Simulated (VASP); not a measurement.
A convergence study with VASP on TlBr (CsCl type): one setting is varied, all else stays as given below, so the limit is that of these other settings. ε∞ is the independent-particle value. Its differences are given as magnitudes: too few empty bands make it too low.

```xyz
2
Lattice="3.9900 0.0000 0.0000 0.0000 3.9900 0.0000 0.0000 0.0000 3.9900" Properties=species:S:1:pos:R:3 pbc="T T T"
Tl     0.0000     0.0000     0.0000
Br     1.9950     1.9950     1.9950
```

All values below come from PBE GGA, VASP's PBE PAW potentials (set 64) (plane waves; VASP). The tightest run used: 550 eV cut-off, 6×6×6 Γ-centred mesh, Gaussian smearing of 0.050 eV, potentials Tl_d Br.

The reference is NBANDS = 138, which took about 70 core-seconds. The timings are rough (shared machines, no repeats); factors under 2 mean little.

Problem. Of the settings NBANDS = 11; NBANDS = 12; NBANDS = 14; NBANDS = 18; NBANDS = 26; NBANDS = 42; NBANDS = 74; NBANDS = 138, which is the lowest that keeps the difference from the reference in mean ε∞ within 0.3 from there on, and what does it cost?

Solution. NBANDS = 18; its cost over the reference is about 1/5.
```
setting       difference in mean ε∞  cost over the reference
------------  ---------------------  -----------------------
NBANDS = 11                    2.47                about 1/7
NBANDS = 12                    1.33                about 1/7
NBANDS = 14                    0.49                about 1/6
NBANDS = 18                    0.25                about 1/5
NBANDS = 26                    0.11                about 1/4
NBANDS = 42                    0.04                about 1/3
NBANDS = 74                    0.01     within a factor of 2
NBANDS = 138                   0.00                reference
```

Left out are rungs that failed or repeat a setting and relaxations that didn't move; long series are thinned to 24 rows.

The compound is TlBr in the CsCl type structure. The cell was not relaxed at this level.
